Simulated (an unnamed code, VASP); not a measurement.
## Cs2SiO6: VASP beside the unnamed code

File INCAR:

```
SYSTEM = Cs2SiO6
ALGO = Normal ; EDIFF = 1E-6
ENCUT = 520 ; GGA = PE
ISIF = 2 ; ISMEAR = 0
LASPH = .TRUE. ; LCHARG = .TRUE.
LELF = .TRUE. ; LREAL = .FALSE.
LVHAR = .TRUE. ; LWAVE = .FALSE.
NBANDS = 39 ; NELM = 80
PREC = Accurate ; SIGMA = 0.0168
```

Contents of KPOINTS:

```
k-points
0
G
  5 5 5
  0 0 0
```

POSCAR

```
Cs2SiO6
1.0
    0.0000000000      4.2910960000      4.2910960000
    4.2910960000      0.0000000000      4.2910960000
    4.2910960000      4.2910960000      0.0000000000
Si Cs O
1 2 6
Direct
    0.0000000000      0.0000000000      0.0000000000
    0.2500000000      0.2500000000      0.2500000000
    0.7500000000      0.7500000000      0.7500000000
    0.7900000000      0.2100000000      0.2100000000
    0.2100000000      0.7900000000      0.2100000000
    0.2100000000      0.7900000000      0.7900000000
    0.7900000000      0.2100000000      0.7900000000
    0.2100000000      0.2100000000      0.7900000000
    0.7900000000      0.7900000000      0.2100000000
```

Input for the unnamed code:

```yaml
crystal:
  lattice:
    - [0.0, 4.291096, 4.291096]
    - [4.291096, 0.0, 4.291096]
    - [4.291096, 4.291096, 0.0]
  atoms:
    - { symbol: Si, position: [0.0, 0.0, 0.0] }
    - { symbol: Cs, position: [0.25, 0.25, 0.25] }
    - { symbol: Cs, position: [0.75, 0.75, 0.75] }
    - { symbol: O, position: [0.79, 0.21, 0.21] }
    - { symbol: O, position: [0.21, 0.79, 0.21] }
    - { symbol: O, position: [0.21, 0.79, 0.79] }
    - { symbol: O, position: [0.79, 0.21, 0.79] }
    - { symbol: O, position: [0.21, 0.21, 0.79] }
    - { symbol: O, position: [0.79, 0.79, 0.21] }
  symmetry: { tolerance: 0.0003 }
kpoints:
  mp_grid: { grid: [5, 5, 5], shift: [0, 0, 0] }
  band_path:
    path:
      - [0.375, 0.375, 0.75]
      - [0.0, 0.0, 0.0]
      - [0.5, 0.5, 0.5]
      - [0.5, 0.25, 0.75]
      - [0.5, 0.0, 0.5]
    npoints: 13
magnetization:
  spin_polarized: false
scf:
  occupations: { method: gaussian, width: 0.0168 }
  lower_state_search: "off"
  max_iter: 200
hamiltonian:
  pseudopotentials: { kind: paw }
  xc: pbe
basis:
  ecutwfc: 420
  fft_grid_basis: typed
output:
  forces: true
  stress: true
  eigenvalues: true
  bader: true
  populations: true
  elf: true
  write_potential: true
  volumetric_format: npy
  dos:
    e_range: [-12, 8]
    de: 0.05
    projected: { site_lists: { Cs: [Cs], O: [O], Si: [Si] } }
checkpoint:
  read: saved_state
```

The cell was built by a generator and needn't be a form met in nature.

Alike in both runs: task single point; functional PBE; k mesh 5 × 5 × 5; occupations gaussian, width 0.0168 eV; no spin polarisation.

|  | VASP | unnamed code |
| --- | --- | --- |
| version | VASP 6.6.1 | unnamed code |
| potentials or method | VASP PAW PBE potentials, release 64 (Si, Cs_sv, O) | PAW plane waves |
| plane-wave cutoff (eV) | 520 | 420 |
| valence electrons in the cell | 58 | 58 |

```tsv
	VASP	unnamed code	unnamed code less VASP
pressure (GPa)	-0.9	-1.0	-0.12
rms of the force components (eV/Å)	1.010	1.023	+0.0131
```

Atom by atom the forces differ by 0.013 eV/Å (rms over components).

Caveats: spin-orbit coupling is left out, which moves the levels of the heavy elements; an odd mesh through Γ misses points on the zone boundary, where band edges often lie; forces of over 1 eV/Å show positions far from the minimum, so gaps and moduli don't describe the material at rest. Expect the measured gap to be larger: semilocal functionals such as PBE lack the derivative discontinuity.
